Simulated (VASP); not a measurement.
# LiCe: structure and properties in VASP

What structure does LiCe take at this level, and what are its properties? The steps: relaxing cell and atoms (r2SCAN + rVV10), second relaxation, density, ELF and potential (r2SCAN + rVV10), bands along the symmetry lines (r2SCAN + rVV10), density of states (r2SCAN + rVV10), band structure (r2SCAN + rVV10 + SOC) and electric field gradients (r2SCAN + rVV10). The cell is invented: it takes the structure of COD entry 1523130, LiPb (space group 166 there), with some of its atoms replaced by other elements, volume scaled by an estimate. It may not be a known or stable phase.

Main program and level: VASP 6.6.1; r2SCAN with rVV10, spin-polarised from a ferromagnetic start (one magnetic atom a cell); plane waves and PAW (Ce, Li_sv), in the first sound run; inputs show where later runs differ.

## Step 1: Set-up

Before any relaxation, the start is as follows. Symmetry: R-3m, No. 166, trigonal system. Conventional cell: a = 5.082 Å, b = 5.082 Å, c = 6.305 Å, α = 90.00°, β = 90.00°, γ = 120.00°. Nearest to Ce lie 8 Li at 3.12 to 3.15 Å. Li has 8 Ce at 3.12 to 3.15 Å nearest. It derives from LiPb. it takes the structure of COD entry 1523130, LiPb (space group 166 there), with some of its atoms replaced by other elements, volume scaled by an estimate. Farther neighbours are not listed.

## Step 2: Relaxing cell and atoms (r2SCAN + rVV10)

Properties are meant for the cell that this level of theory prefers, so cell and atoms are relaxed first (ISIF = 3) until forces and stress are small; EDIFFG sets the threshold. r2SCAN adds the kinetic-energy density, costs more than a GGA and is run with LASPH. LUSE_VDW switches on a nonlocal correlation term for dispersion.

Input file INCAR:

```
SYSTEM = LiCe
PREC = Accurate
ENCUT = 650
EDIFF = 1E-06
NELM = 100
ISMEAR = 0
SIGMA = 0.05
LREAL = .FALSE.
ALGO = Normal
METAGGA = R2SCAN
LUSE_VDW = .TRUE.
IVDW_NL = 2
BPARAM = 11.95
CPARAM = 0.0093
LASPH = .TRUE.
NBANDS = 14
ISPIN = 2
MAGMOM = 1 0
LMAXMIX = 6
LORBIT = 11
LWAVE = .FALSE.
LCHARG = .FALSE.
IBRION = 2
NSW = 60
ISIF = 3
EDIFFG = -0.01
```

Input file POSCAR:

```
LiCe
1.0
    2.5407680000      1.4669130000      2.1017680000
   -2.5407680000      1.4669130000      2.1017680000
    0.0000000000     -2.9338260000      2.1017680000
Ce Li
1 1
Direct
    0.0000000000      0.0000000000      0.0000000000
    0.5000000000      0.5000000000      0.5000000000
```

Input file KPOINTS:

```
Automatic mesh
0
Gamma
6 6 6
0 0 0
```

Potentials, in the order of the species: Ce and Li_sv (PBE family, release 64).

Command:

```console
mpirun -np 1 vasp_std
```

The program printed:

```text
[banner, memory and clock lines left out]
running    1 mpi-ranks, on    1 nodes
 distrk:  each k-point on    1 cores,    1 groups
 distr:  one band on    1 cores,    1 groups

 POSCAR found type information on POSCAR CeLi
 POSCAR found :  2 types and       2 ions
|                                                                             |
|               ----> ADVICE to this user running VASP <----                  |
|                                                                             |
|     You have switched on vdW-DFT.                                           |
|     This routine was written and supplied by Jiri Klimes. We recommend      |
|     that you carefully read and cite the following publications:            |
|       J. Klimes, D.R. Bowler, A. Michelides                                 |
|          J. Phys.: Cond Matt. 22 022201 (2010)                              |
|       J. Klimes, D.R. Bowler, A. Michelides                                 |
|          Phys. Rev. B. 83, 195131 (2011)                                    |
|     and references therein.                                                 |
|                                                                             |

|                                                                             |
|               ----> ADVICE to this user running VASP <----                  |
|                                                                             |
|     You enforced a specific xc type in the INCAR file but a different       |
|     [... a line on the potential file left out ...]
|     I HOPE YOU KNOW WHAT YOU ARE DOING!                                     |
|                                                                             |

 LDA part: xc-table for (None), standard interpolation
 POSCAR, INCAR and KPOINTS ok, starting setup
 FFT: planning ... GRIDC
 FFT: planning ... GRID_SOFT
 FFT: planning ... GRID
 WAVECAR not read
 entering main loop
       N       E                     dE             d eps       ncg     rms          rms(c)
Total rVV10 correction in eV:      0.3814520    17.2173546
DAV:   1     0.104584187127E+03    0.10458E+03   -0.73267E+03  1792   0.149E+03
DAV:   2    -0.225411164318E+02   -0.12713E+03   -0.11975E+03  2344   0.239E+02
DAV:   3    -0.345731229632E+02   -0.12032E+02   -0.11632E+02  1918   0.903E+01
DAV:   4    -0.368830829523E+02   -0.23100E+01   -0.22551E+01  3476   0.264E+01
DAV:   5    -0.369668441972E+02   -0.83761E-01   -0.83432E-01  2278   0.667E+00    0.749E+00
Total rVV10 correction in eV:      0.3655439    17.2173534
DAV:   6    -0.347204806304E+02    0.22464E+01   -0.25122E+01  3040   0.217E+01    0.260E+01
Total rVV10 correction in eV:      0.3776302    17.2173535
DAV:   7    -0.322301628825E+02    0.24903E+01   -0.23702E+01  3128   0.245E+01    0.738E+00
Total rVV10 correction in eV:      0.3759585    17.2173534
DAV:   8    -0.321521219866E+02    0.78041E-01   -0.10940E+00  2642   0.730E+00    0.438E+00
Total rVV10 correction in eV:      0.3750916    17.2173534
DAV:   9    -0.320814560709E+02    0.70666E-01   -0.22784E-01  3252   0.290E+00    0.198E+00
Total rVV10 correction in eV:      0.3754292    17.2173534
DAV:  10    -0.321039915260E+02   -0.22535E-01   -0.71738E-02  3368   0.212E+00    0.951E-01
Total rVV10 correction in eV:      0.3757134    17.2173534
DAV:  11    -0.321150439266E+02   -0.11052E-01   -0.10400E-02  3156   0.976E-01    0.784E-01
Total rVV10 correction in eV:      0.3762594    17.2173534
DAV:  12    -0.321273364498E+02   -0.12293E-01   -0.16192E-02  3240   0.134E+00    0.623E-01
Total rVV10 correction in eV:      0.3762827    17.2173534
DAV:  13    -0.321272563512E+02    0.80099E-04   -0.12742E-03  2780   0.265E-01    0.609E-01
Total rVV10 correction in eV:      0.3773445    17.2173534
DAV:  14    -0.321339161621E+02   -0.66598E-02   -0.27798E-02  3116   0.172E+00    0.175E+00
Total rVV10 correction in eV:      0.3765728    17.2173534
DAV:  15    -0.321251200919E+02    0.87961E-02   -0.61477E-02  3134   0.226E+00    0.558E-01
Total rVV10 correction in eV:      0.3764428    17.2173534
DAV:  16    -0.321287990654E+02   -0.36790E-02   -0.14443E-02  2974   0.105E+00    0.111E+00
Total rVV10 correction in eV:      0.3767617    17.2173534
DAV:  17    -0.321293525207E+02   -0.55346E-03   -0.46206E-03  3030   0.751E-01    0.594E-01
Total rVV10 correction in eV:      0.3769221    17.2173534
DAV:  18    -0.321296911328E+02   -0.33861E-03   -0.43365E-03  3148   0.731E-01    0.264E-01
Total rVV10 correction in eV:      0.3768795    17.2173534
DAV:  19    -0.321294264447E+02    0.26469E-03   -0.10220E-03  3136   0.304E-01    0.104E-01
Total rVV10 correction in eV:      0.3769205    17.2173534
DAV:  20    -0.321294740054E+02   -0.47561E-04   -0.17537E-04  3302   0.115E-01    0.135E-01
Total rVV10 correction in eV:      0.3768827    17.2173534
DAV:  21    -0.321292946344E+02    0.17937E-03   -0.52695E-04  3112   0.223E-01    0.752E-02
Total rVV10 correction in eV:      0.3768623    17.2173534
DAV:  22    -0.321292248798E+02    0.69755E-04   -0.32538E-04  3182   0.162E-01    0.500E-02
Total rVV10 correction in eV:      0.3769155    17.2173534
DAV:  23    -0.321292974874E+02   -0.72608E-04   -0.22803E-04  3168   0.134E-01    0.420E-02
Total rVV10 correction in eV:      0.3769485    17.2173534
DAV:  24    -0.321293135165E+02   -0.16029E-04   -0.11298E-04  2966   0.924E-02    0.130E-02
Total rVV10 correction in eV:      0.3769448    17.2173534
DAV:  25    -0.321293280073E+02   -0.14491E-04   -0.31722E-05  3102   0.529E-02    0.198E-02
Total rVV10 correction in eV:      0.3769418    17.2173534
DAV:  26    -0.321293311191E+02   -0.31119E-05   -0.91413E-06  3056   0.318E-02    0.138E-02
Total rVV10 correction in eV:      0.3769382    17.2173534
DAV:  27    -0.321293291122E+02    0.20069E-05   -0.11117E-05  3110   0.293E-02    0.130E-02
Total rVV10 correction in eV:      0.3769423    17.2173534
DAV:  28    -0.321293288301E+02    0.28208E-06   -0.21116E-06  2478   0.142E-02
Total rVV10 correction in eV:      0.3769492    17.2173534
Total rVV10 correction in eV:      0.3769435    17.2173534
   1 F= -.32129329E+02 E0= -.32126156E+02  d E =-.321293E+02  mag=     1.1458
 curvature:   0.00 expect dE= 0.000E+00 dE for cont linesearch  0.000E+00
 trial: gam= 0.00000 g(F)=  0.296E-59 g(S)=  0.530E-01 ort = 0.000E+00 (trialstep = 0.100E+01)
 search vector abs. value=  0.530E-01
 bond charge predicted
       N       E                     dE             d eps       ncg     rms          rms(c)
Total rVV10 correction in eV:      0.3756203    17.2173534
DAV:   1    -0.347416685423E+02   -0.26123E+01   -0.11166E+01  2506   0.309E+01    0.210E+01
Total rVV10 correction in eV:      0.4143912    17.2178723
DAV:   2    -0.364091902958E+02   -0.16675E+01   -0.80016E+01  3230   0.632E+01    0.276E+01
Total rVV10 correction in eV:      0.3968471    17.2173549
DAV:   3    -0.347159312536E+02    0.16933E+01   -0.79194E+00  2656   0.216E+01    0.114E+01
Total rVV10 correction in eV:      0.3899495    17.2173549
DAV:   4    -0.329236208042E+02    0.17923E+01   -0.16592E+00  2952   0.984E+00    0.957E+00
Total rVV10 correction in eV:      0.3858934    17.2173549
DAV:   5    -0.321730708511E+02    0.75055E+00   -0.63531E-01  3098   0.660E+00    0.299E+00
Total rVV10 correction in eV:      0.3866268    17.2173549
DAV:   6    -0.322611360907E+02   -0.88065E-01   -0.13293E-01  2806   0.252E+00    0.402E+00
Total rVV10 correction in eV:      0.3848450    17.2173549
DAV:   7    -0.322088499491E+02    0.52286E-01   -0.19605E-01  3064   0.417E+00    0.394E+00
Total rVV10 correction in eV:      0.3863367    17.2173549
DAV:   8    -0.321706095226E+02    0.38240E-01   -0.80940E-02  3048   0.261E+00    0.826E-01
Total rVV10 correction in eV:      0.3863234    17.2173549
DAV:   9    -0.321749327779E+02   -0.43233E-02   -0.12826E-02  3266   0.956E-01    0.827E-01
Total rVV10 correction in eV:      0.3862352    17.2173549
DAV:  10    -0.321736613070E+02    0.12715E-02   -0.25891E-03  3154   0.462E-01    0.838E-01
Total rVV10 correction in eV:      0.3865537    17.2173549
DAV:  11    -0.321707747552E+02    0.28866E-02   -0.72270E-03  3068   0.687E-01    0.133E-01
Total rVV10 correction in eV:      0.3870906    17.2173549
DAV:  12    -0.321815316353E+02   -0.10757E-01   -0.21553E-02  3056   0.113E+00    0.179E+00
Total rVV10 correction in eV:      0.3867499    17.2173549
DAV:  13    -0.321709215360E+02    0.10610E-01   -0.82660E-03  2972   0.869E-01    0.384E-01
Total rVV10 correction in eV:      0.3867312    17.2173549
DAV:  14    -0.321717539782E+02   -0.83244E-03   -0.70843E-04  2812   0.241E-01    0.363E-01
Total rVV10 correction in eV:      0.3866238    17.2173549
DAV:  15    -0.321712778739E+02    0.47610E-03   -0.98610E-04  3126   0.239E-01    0.668E-02
Total rVV10 correction in eV:      0.3866394    17.2173549
DAV:  16    -0.321714394006E+02   -0.16153E-03   -0.90556E-05  2846   0.873E-02    0.117E-01
Total rVV10 correction in eV:      0.3865848    17.2173549
DAV:  17    -0.321714244178E+02    0.14983E-04   -0.30294E-04  2942   0.137E-01    0.398E-02
Total rVV10 correction in eV:      0.3865862    17.2173549
DAV:  18    -0.321714272332E+02   -0.28154E-05   -0.32689E-05  2808   0.388E-02    0.406E-02
Total rVV10 correction in eV:      0.3865886    17.2173549
DAV:  19    -0.321714270770E+02    0.15621E-06   -0.69317E-06  3078   0.182E-02
Total rVV10 correction in eV:      0.3867468    17.2173549
Total rVV10 correction in eV:      0.3865923    17.2173549
   2 F= -.32171427E+02 E0= -.32167431E+02  d E =-.420982E-01  mag=     1.5429
[...]
3 F= -.32152457E+02 E0= -.32146596E+02  d E =-.231285E-01  mag=     1.6332
[...]
4 F= -.32188315E+02 E0= -.32183019E+02  d E =-.589858E-01  mag=    -1.6681
[...]
5 F= -.32188711E+02 E0= -.32183517E+02  d E =-.593823E-01  mag=    -1.6639
[...]
6 F= -.32188516E+02 E0= -.32183385E+02  d E =-.591874E-01  mag=    -1.6602
 curvature:  -1.31 expect dE=-0.328E-03 dE for cont linesearch -0.325E-03
 ZBRENT: interpolating
 opt :   2.1247  next Energy=   -32.188767 (dE=-0.594E-01)
 bond charge predicted
       N       E                     dE             d eps       ncg     rms          rms(c)
Total rVV10 correction in eV:      0.3960837    17.2173554
DAV:   1    -0.322034875786E+02   -0.14972E-01   -0.47609E-02  2680   0.205E+00    0.224E+00
Total rVV10 correction in eV:      0.4000710    17.2173554
DAV:   2    -0.324049238260E+02   -0.20144E+00   -0.80540E-01  3028   0.647E+00    0.772E+00
Total rVV10 correction in eV:      0.3971946    17.2173554
DAV:   3    -0.321809992049E+02    0.22392E+00   -0.24399E-01  2928   0.455E+00    0.103E+00
Total rVV10 correction in eV:      0.3968931    17.2173554
DAV:   4    -0.321890334702E+02   -0.80343E-02   -0.19594E-02  2866   0.113E+00    0.514E-01
Total rVV10 correction in eV:      0.3968318    17.2173554
DAV:   5    -0.321891654134E+02   -0.13194E-03   -0.13444E-03  3312   0.279E-01    0.335E-01
Total rVV10 correction in eV:      0.3967144    17.2173554
DAV:   6    -0.321888105706E+02    0.35484E-03   -0.21424E-03  3154   0.342E-01    0.258E-01
Total rVV10 correction in eV:      0.3967935    17.2173554
DAV:   7    -0.321886853019E+02    0.12527E-03   -0.49778E-04  3004   0.196E-01    0.827E-02
Total rVV10 correction in eV:      0.3967296    17.2173554
DAV:   8    -0.321887922617E+02   -0.10696E-03   -0.22885E-04  3098   0.152E-01    0.202E-01
Total rVV10 correction in eV:      0.3967937    17.2173554
DAV:   9    -0.321886704396E+02    0.12182E-03   -0.17021E-04  3056   0.131E-01    0.485E-02
Total rVV10 correction in eV:      0.3967825    17.2173554
DAV:  10    -0.321886747656E+02   -0.43260E-05   -0.21458E-05  2958   0.468E-02    0.185E-02
Total rVV10 correction in eV:      0.3967792    17.2173554
DAV:  11    -0.321886740493E+02    0.71633E-06   -0.20107E-06  2594   0.133E-02
Total rVV10 correction in eV:      0.3967620    17.2173554
Total rVV10 correction in eV:      0.3967786    17.2173554
   7 F= -.32188674E+02 E0= -.32183499E+02  d E =-.593452E-01  mag=    -1.6629
 curvature:  -0.22 expect dE=-0.256E-05 dE for cont linesearch -0.577E-06
 trial: gam=-0.00676 g(F)=  0.343E-59 g(S)=  0.114E-04 ort = 0.370E-03 (trialstep = 0.122E+01)
 search vector abs. value=  0.884E-05
 reached required accuracy - stopping structural energy minimisation
```

It took 20 min on 1 MPI rank of AMD EPYC 9R45, shared host; peak memory 0.33 GiB.

The logs omit lines about the potential files and the build; timing stands in the text.

[end of part 1 of 5]

[Lines on the potential files, build, host, timing and source positions are cut from VASP's logs without a mark.]

[Logs are printed without paths, hosts, clocks, repeated set-up lines and the standing remarks that a program may print on its own settings, such as how far it seeks lower states.]

[Hosts, paths, dates, database ids (printed as entryN), source tags and the programs' standing remarks are cut or masked in the printed files.]

[A measured line is paired with the nearest computed mode of its activity, which favours agreement.]

[In band tables of VASP the shares of atoms and orbitals are scaled to a sum of 1 inside the atoms' spheres.]
